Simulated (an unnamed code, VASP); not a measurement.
# One calculation of ScAl2Sb2As, two programs

Contents of INCAR:

```
ALGO = Normal
EDIFF = 1E-6
EDIFFG = -0.04
ENCUT = 600
GGA = PE
IBRION = 2
ISIF = 3
ISMEAR = 0
LASPH = T
LCHARG = F
LREAL = F
LWAVE = F
NELM = 80
NSW = 90
PREC = Accurate
SIGMA = 0.1
```

The input KPOINTS:

```
k-points
0
Gamma
  4 4 2
```

File POSCAR:

```
ScAl2Sb2As
1.0
    4.0579607400      0.0000000000      0.0000000000
    0.0000000000      4.0579607400      0.0000000000
    0.0000000000      0.0000000000      7.5715432700
Sc Al Sb As
1 2 2 1
Direct
    0.0000000000      0.0000000000      0.5000000000
    0.0000000000      0.5000000000      0.5000000000
    0.5000000000      0.0000000000      0.5000000000
    0.5000000000      0.5000000000      0.7487540200
    0.5000000000      0.5000000000      0.2512459800
    0.0000000000      0.0000000000      0.0000000000
```

Input for the unnamed code:

```yaml
crystal:
  lattice:
    - [4.05796074, 0.0, 0.0]
    - [0.0, 4.05796074, 0.0]
    - [0.0, 0.0, 7.57154327]
  atoms:
    - { symbol: Sc, position: [0.0, 0.0, 0.5] }
    - { symbol: Al, position: [0.0, 0.5, 0.5] }
    - { symbol: Al, position: [0.5, 0.0, 0.5] }
    - { symbol: Sb, position: [0.5, 0.5, 0.74875402] }
    - { symbol: Sb, position: [0.5, 0.5, 0.25124598] }
    - { symbol: As, position: [0.0, 0.0, 0.0] }
basis:
  ecutwfc: 420
kpoints:
  mp_grid: { grid: [4, 4, 2] }
hamiltonian:
  xc: pbe
scf:
  occupations: { method: gaussian, width: 0.1 }
  lower_state_search: "off"
output:
  forces: true
  stress: true
  eigenvalues: true
relax:
  adjacent_minimum: "off"
  f_tol: 0.04
  max_steps: 70
  cell: { stress_tol: 0.4 }
```

Change from the starting cell: species swapped into the Ba2CuSeO2 type (P4/mmm, No. 123).

Alike in both runs: task relaxation of cell and atoms; functional PBE; k mesh 4 × 4 × 2; occupations gaussian, width 0.1 eV; no spin polarisation.

|  | VASP | unnamed code |
| --- | --- | --- |
| version | VASP 6.6.1 | unnamed code |
| potentials or method | VASP PAW PBE potentials, release 64 (Sc_sv, Al, Sb, As) | scalar-relativistic, plane waves, PAW |
| plane-wave cutoff (eV) | 600 | 420 |
| valence electrons in the cell | 32 | 62 |

VASP gave:

- gap on the k mesh at the Fermi level, each at its own relaxed structure (eV): none
- relaxed volume (Å³/atom): 28.20
- relaxed cell length with the largest relative difference (Å): 5.277
- energy change over the relaxation (meV/atom): -1365

What did the unnamed code give for the same quantities?

gap on the k mesh at the Fermi level, each at its own relaxed structure (eV): none; relaxed volume (Å³/atom): 28.14; relaxed cell length with the largest relative difference (Å): 5.267; energy change over the relaxation (meV/atom): -1360.

A gap of «none» marks a metal or a gap that the smearing closes. The two sets of potentials don't hold the same shells in valence.

Caveats: the k mesh is coarse (spacing up to 0.41 Å⁻¹), so the values aren't converged; the volume moved by over 15 % (VASP). Spin-orbit coupling is left out, which matters for the levels of Sb.

Run times:

- unnamed code: 45 s of wall time on 1 thread of an Intel Xeon Gold 6455B (Sapphire Rapids), started by `dft run input.yaml --threads 1 --pin off --max-ram 2560MiB --backend cpu --events-out ev --progress --plain --runs-dir out`.

Each time is that of a single run on a shared host, so it is rough. The unnamed code's time covers its whole relaxation, of 14 steps. The unnamed code was a development build. These times show the scale of the cost.
